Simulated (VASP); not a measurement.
These are optB88-vdW, VASP's PBE PAW potentials (set 64) (plane waves; VASP) values and carry that method's errors.

VASP ran on this input.

POSCAR:
```
SnO
1
    3.7887288666     0.0000000000     0.0000000000
    0.0000000000     3.7887288666     0.0000000000
    0.0000000000     0.0000000000     4.6946082599
Sn O
2 2
Direct
  0.5000000000   0.0000000000   0.7514192019
  0.0000000000   0.5000000000   0.2485807981
  0.5000000000   0.5000000000   0.0000000000
  0.0000000000   0.0000000000   0.0000000000
```

INCAR:
```
SYSTEM  =  SnO
PREC  =  Accurate; ENCUT  =  580; LREAL  =  .FALSE.
LASPH  =  .TRUE.
EDIFF  =  1E-6; NELM  =  100; ALGO  =  Normal
LMAXMIX  =  4
ISMEAR  =  1; SIGMA  =  0.1
GGA  =  BO; LUSE_VDW  =  .TRUE.; AGGAC  =  0.0
PARAM1  =  0.1833333333; PARAM2  =  0.22
IBRION  =  2; NSW  =  60; ISIF  =  3
EDIFFG  =  -0.02
LWAVE  =  .FALSE.; LCHARG  =  .FALSE.
```

File KPOINTS:
```
Automatic mesh
0
Gamma
7 7 6
0 0 0
```

POTCAR, in this order: Sn_d O (PBE.64 set). Program: vasp_std.

The run wrote:

### OSZICAR
```
...
       N       E                     dE             d eps       ncg     rms          rms(c)
DAV:   1    -0.135053065469E+02   -0.26752E+00   -0.56863E+00  2480   0.363E+01    0.324E+00
DAV:   2    -0.132940440266E+02    0.21126E+00   -0.87067E-01  2528   0.963E+00    0.109E+00
DAV:   3    -0.132604614447E+02    0.33583E-01   -0.79125E-02  2512   0.577E+00    0.498E-01
DAV:   4    -0.132530309535E+02    0.74305E-02   -0.25334E-02  2536   0.286E+00    0.122E-01
DAV:   5    -0.132527410398E+02    0.28991E-03   -0.56046E-03  2728   0.829E-01    0.662E-02
DAV:   6    -0.132526261969E+02    0.11484E-03   -0.48008E-04  2840   0.208E-01    0.323E-02
DAV:   7    -0.132526232117E+02    0.29852E-05   -0.70910E-05  2992   0.892E-02    0.609E-03
DAV:   8    -0.132526234162E+02   -0.20448E-06   -0.13232E-05  2808   0.291E-02    0.480E-03
DAV:   9    -0.132526230036E+02    0.41262E-06   -0.61114E-07  1104   0.994E-03
   3 F= -.13252623E+02 E0= -.13252702E+02  d E =-.366147E-01
       N       E                     dE             d eps       ncg     rms          rms(c)
DAV:   1    -0.133055782982E+02   -0.52955E-01   -0.44057E+00  2984   0.192E+01    0.131E+00
DAV:   2    -0.132718817451E+02    0.33697E-01   -0.15044E-01  2568   0.436E+00    0.462E-01
DAV:   3    -0.132653244642E+02    0.65573E-02   -0.16498E-02  2544   0.239E+00    0.198E-01
DAV:   4    -0.132642040340E+02    0.11204E-02   -0.49917E-03  2896   0.103E+00    0.518E-02
DAV:   5    -0.132641297345E+02    0.74299E-04   -0.87641E-04  2688   0.349E-01    0.223E-02
DAV:   6    -0.132641187541E+02    0.10980E-04   -0.62200E-05  3128   0.987E-02    0.123E-02
DAV:   7    -0.132641178095E+02    0.94461E-06   -0.12748E-05  2992   0.478E-02    0.217E-03
DAV:   8    -0.132641178995E+02   -0.90021E-07   -0.16405E-06  1504   0.108E-02
   4 F= -.13264118E+02 E0= -.13264190E+02  d E =-.114949E-01
       N       E                     dE             d eps       ncg     rms          rms(c)
DAV:   1    -0.132841903471E+02   -0.20073E-01   -0.18944E+00  2976   0.124E+01    0.862E-01
DAV:   2    -0.132696884530E+02    0.14502E-01   -0.65319E-02  2568   0.284E+00    0.303E-01
DAV:   3    -0.132668650992E+02    0.28234E-02   -0.70749E-03  2552   0.158E+00    0.131E-01
DAV:   4    -0.132663788584E+02    0.48624E-03   -0.21438E-03  2888   0.677E-01    0.343E-02
DAV:   5    -0.132663437379E+02    0.35120E-04   -0.38242E-04  2680   0.229E-01    0.149E-02
DAV:   6    -0.132663389397E+02    0.47983E-05   -0.27092E-05  3088   0.648E-02    0.833E-03
DAV:   7    -0.132663383981E+02    0.54161E-06   -0.50636E-06  2072   0.319E-02
   5 F= -.13266338E+02 E0= -.13266415E+02  d E =-.137154E-01
       N       E                     dE             d eps       ncg     rms          rms(c)
DAV:   1    -0.132791862791E+02   -0.12847E-01   -0.59835E-01  2872   0.690E+00    0.628E-01
DAV:   2    -0.132711633738E+02    0.80229E-02   -0.28724E-02  2488   0.175E+00    0.294E-01
DAV:   3    -0.132693753411E+02    0.17880E-02   -0.28922E-03  2560   0.973E-01    0.138E-01
DAV:   4    -0.132689243105E+02    0.45103E-03   -0.94563E-04  2912   0.464E-01    0.292E-02
DAV:   5    -0.132689195806E+02    0.47299E-05   -0.28433E-04  2576   0.205E-01    0.145E-02
DAV:   6    -0.132689164345E+02    0.31461E-05   -0.36006E-05  2480   0.531E-02    0.513E-03
DAV:   7    -0.132689165964E+02   -0.16191E-06   -0.33563E-06  1816   0.150E-02
   6 F= -.13268917E+02 E0= -.13268990E+02  d E =-.257820E-02
       N       E                     dE             d eps       ncg     rms          rms(c)
DAV:   1    -0.133476555343E+02   -0.78739E-01   -0.44475E+00  2856   0.191E+01    0.168E+00
DAV:   2    -0.132897244589E+02    0.57931E-01   -0.20756E-01  2488   0.462E+00    0.789E-01
DAV:   3    -0.132766285781E+02    0.13096E-01   -0.20233E-02  2496   0.254E+00    0.364E-01
DAV:   4    -0.132734715351E+02    0.31570E-02   -0.67140E-03  2936   0.122E+00    0.752E-02
DAV:   5    -0.132734522458E+02    0.19289E-04   -0.19333E-03  2656   0.538E-01    0.390E-02
DAV:   6    -0.132734293044E+02    0.22941E-04   -0.27003E-04  2616   0.144E-01    0.133E-02
DAV:   7    -0.132734311046E+02   -0.18002E-05   -0.26606E-05  2248   0.416E-02    0.446E-03
DAV:   8    -0.132734309119E+02    0.19268E-06   -0.34643E-06  1568   0.203E-02
   7 F= -.13273431E+02 E0= -.13273499E+02  d E =-.709251E-02
       N       E                     dE             d eps       ncg     rms          rms(c)
DAV:   1    -0.135546292788E+02   -0.28120E+00   -0.17806E+01  2856   0.389E+01    0.326E+00
DAV:   2    -0.133348117169E+02    0.21982E+00   -0.79527E-01  2432   0.901E+00    0.154E+00
DAV:   3    -0.132839750325E+02    0.50837E-01   -0.76695E-02  2400   0.480E+00    0.692E-01
DAV:   4    -0.132724756703E+02    0.11499E-01   -0.24741E-02  3000   0.230E+00    0.141E-01
DAV:   5    -0.132724145867E+02    0.61084E-04   -0.71835E-03  2672   0.105E+00    0.789E-02
DAV:   6    -0.132723090127E+02    0.10557E-03   -0.11867E-03  2848   0.301E-01    0.243E-02
DAV:   7    -0.132723164652E+02   -0.74525E-05   -0.11913E-04  2232   0.838E-02    0.102E-02
DAV:   8    -0.132723149190E+02    0.15462E-05   -0.18580E-05  2360   0.437E-02    0.250E-03
DAV:   9    -0.132723150688E+02   -0.14973E-06   -0.19236E-06  1592   0.122E-02
   8 F= -.13272315E+02 E0= -.13272378E+02  d E =-.597667E-02
       N       E                     dE             d eps       ncg     rms          rms(c)
DAV:   1    -0.133612735733E+02   -0.88959E-01   -0.51651E+00  2800   0.191E+01    0.184E+00
DAV:   2    -0.132935689138E+02    0.67705E-01   -0.26517E-01  2464   0.470E+00    0.879E-01
DAV:   3    -0.132782832943E+02    0.15286E-01   -0.27798E-02  2472   0.297E+00    0.415E-01
DAV:   4    -0.132744446512E+02    0.38386E-02   -0.86507E-03  2960   0.151E+00    0.101E-01
DAV:   5    -0.132744934447E+02   -0.48793E-04   -0.31161E-03  2496   0.673E-01    0.513E-02
DAV:   6    -0.132744609524E+02    0.32492E-04   -0.43038E-04  2368   0.182E-01    0.176E-02
DAV:   7    -0.132744633372E+02   -0.23848E-05   -0.36751E-05  2512   0.499E-02    0.425E-03
DAV:   8    -0.132744632307E+02    0.10650E-06   -0.25045E-06  1440   0.155E-02
   9 F= -.13274463E+02 E0= -.13274528E+02  d E =-.812483E-02
       N       E                     dE             d eps       ncg     rms          rms(c)
DAV:   1    -0.134002058619E+02   -0.12574E+00   -0.30055E+00  2368   0.263E+01    0.223E+00
DAV:   2    -0.132928737512E+02    0.10733E+00   -0.46959E-01  2440   0.672E+00    0.774E-01
DAV:   3    -0.132767736055E+02    0.16100E-01   -0.36875E-02  2480   0.358E+00    0.357E-01
DAV:   4    -0.132727987144E+02    0.39749E-02   -0.12287E-02  2448   0.194E+00    0.887E-02
DAV:   5    -0.132726120719E+02    0.18664E-03   -0.31300E-03  2688   0.631E-01    0.479E-02
DAV:   6    -0.132725301132E+02    0.81959E-04   -0.29144E-04  2840   0.169E-01    0.166E-02
DAV:   7    -0.132725286077E+02    0.15056E-05   -0.26558E-05  2800   0.511E-02    0.625E-03
DAV:   8    -0.132725284218E+02    0.18591E-06   -0.77890E-06  2496   0.254E-02
  10 F= -.13272528E+02 E0= -.13272592E+02  d E =0.193481E-02
       N       E                     dE             d eps       ncg     rms          rms(c)
DAV:   1    -0.133341374452E+02   -0.61609E-01   -0.13596E+00  2368   0.170E+01    0.153E+00
DAV:   2    -0.132842345360E+02    0.49903E-01   -0.21877E-01  2496   0.456E+00    0.529E-01
DAV:   3    -0.132768451993E+02    0.73893E-02   -0.17624E-02  2456   0.261E+00    0.244E-01
DAV:   4    -0.132750744574E+02    0.17707E-02   -0.57135E-03  2480   0.135E+00    0.631E-02
DAV:   5    -0.132750125236E+02    0.61934E-04   -0.15509E-03  2648   0.449E-01    0.346E-02
DAV:   6    -0.132749822021E+02    0.30321E-04   -0.16089E-04  2840   0.123E-01    0.114E-02
DAV:   7    -0.132749832862E+02   -0.10841E-05   -0.13256E-05  2832   0.345E-02    0.426E-03
DAV:   8    -0.132749829507E+02    0.33549E-06   -0.33009E-06  1712   0.167E-02
  11 F= -.13274983E+02 E0= -.13275048E+02  d E =-.519720E-03
```

File OUTCAR:
```
------------------------ aborting loop because EDIFF is reached ----------------------------------------
  FORCE on cell =-STRESS in cart. coord.  units (eV):
  Direction    XX          YY          ZZ          XY          YZ          ZX
  --------------------------------------------------------------------------------------
  Total        0.0381059      0.0381059     -0.0214541      0.0000000      0.0000000      0.0000000
  in kB        0.8355734      0.8355734     -0.4704375      0.0000000      0.0000000      0.0000000
  external PRESSURE =       0.4002364 kB  Pullay stress =       0.0000000 kB
  volume of cell :       73.07
      direct lattice vectors                 reciprocal lattice vectors
     3.857135664  0.000000000  0.000000000     0.259259743  0.000000000  0.000000000
     0.000000000  3.857135664 -0.000000000     0.000000000  0.259259743  0.000000000
     0.000000000 -0.000000000  4.911210210     0.000000000  0.000000000  0.203615801
 POSITION                                       TOTAL-FORCE (eV/Angst)
 -----------------------------------------------------------------------------------
      1.92857     -0.00000      3.74771         0.000000     -0.000000      0.015987
      0.00000      1.92857      1.16350        -0.000000      0.000000     -0.015987
      1.92857      1.92857     -0.00000        -0.000000     -0.000000      0.000000
      0.00000      0.00000      0.00000         0.000000      0.000000      0.000000
 -----------------------------------------------------------------------------------
    total drift:                                0.000000      0.000000      0.000000
  FREE ENERGIE OF THE ION-ELECTRON SYSTEM (eV)
  ---------------------------------------------------
  free  energy   TOTEN  =       -13.2749829507 eV

  energy  without entropy=      -13.2751770518  energy(sigma->0) =      -13.27504765

 reached required accuracy - stopping structural energy minimisation
```
(Selected blocks of OUTCAR.)

**CONTCAR**
```
SnO
   1.00000000000000
     3.8571356640844927    0.0000000000000000    0.0000000000000000
     0.0000000000000000    3.8571356640844927   -0.0000000000000000
     0.0000000000000000   -0.0000000000000000    4.9112102099944943
  Sn              O
     2     2
Direct
     0.5000000000000000    0.0000000000000000    0.7630922816379418
     0.0000000000000000    0.5000000000000000    0.2369077183620581
     0.5000000000000000    0.5000000000000000    0.0000000000000000
     0.0000000000000000    0.0000000000000000    0.0000000000000000
```

**OUTCAR**
```
 val. band max:        6.3063480745   @ k =   0.0000   0.0000   0.0000

 cond. band min:       6.9081410018   @ k =   0.4286   0.4286   0.0000


 Fermi energy:         6.3568562385

 k-point     1 :       0.0000    0.0000    0.0000
  band No.  band energies     occupation
      1     -15.4111      2.00000
      2     -15.0528      2.00000
      3     -15.0520      2.00000
      4     -15.0520      2.00000
      5     -15.0193      2.00000
      6     -15.0066      2.00000
      7     -14.9711      2.00000
      8     -14.9599      2.00000
      9     -14.9444      2.00000
     10     -14.9444      2.00000
     11     -13.3017      2.00000
     12     -10.8906      2.00000
     13      -0.9934      2.00000
     14      -0.1139      2.00000
     15       0.5280      2.00000
     16       0.5280      2.00000
     17       3.1843      2.00000
     18       3.4664      2.00000
     19       3.4664      2.00000
     20       6.3063      1.74575
     21       8.4402      0.00000
     22      10.7317      0.00000
     23      11.0380      0.00000
     24      11.0380      0.00000

 k-point     2 :       0.1429    0.0000    0.0000
  band No.  band energies     occupation
      1     -15.4001      2.00000
      2     -15.0533      2.00000
      3     -15.0488      2.00000
      4     -15.0480      2.00000
      5     -15.0206      2.00000
      6     -15.0045      2.00000
      7     -15.0003      2.00000
      8     -14.9745      2.00000
      9     -14.9482      2.00000
     10     -14.9441      2.00000
     11     -13.1542      2.00000
     12     -10.9854      2.00000
     13      -1.0680      2.00000
     14      -0.0964      2.00000
     15       0.6249      2.00000
     16       0.6552      2.00000
     17       2.9018      2.00000
     18       3.2963      2.00000
     19       3.3104      2.00000
     20       6.2704      2.00936
     21       8.9949      0.00000
     22       9.8219      0.00000
     23      11.1581      0.00000
     24      11.2556      0.00000
...
```

Energy and stress use the plane-wave basis of the starting cell. Unless said otherwise, spin-orbit coupling is left out, though it shifts the bands of the heavy elements here.

The compound is SnO in the litharge structure. This run relaxes it. Symmetry was kept, so distortions that lower it aren't found. The starting cell isn't relaxed at this level: its volume grows from 67.39 to 73.07 Å^3. The band edges are read on the k-mesh, which misses M (0.5, 0.5, 0), where SnO has its conduction band minimum, so the gap between them is too wide.
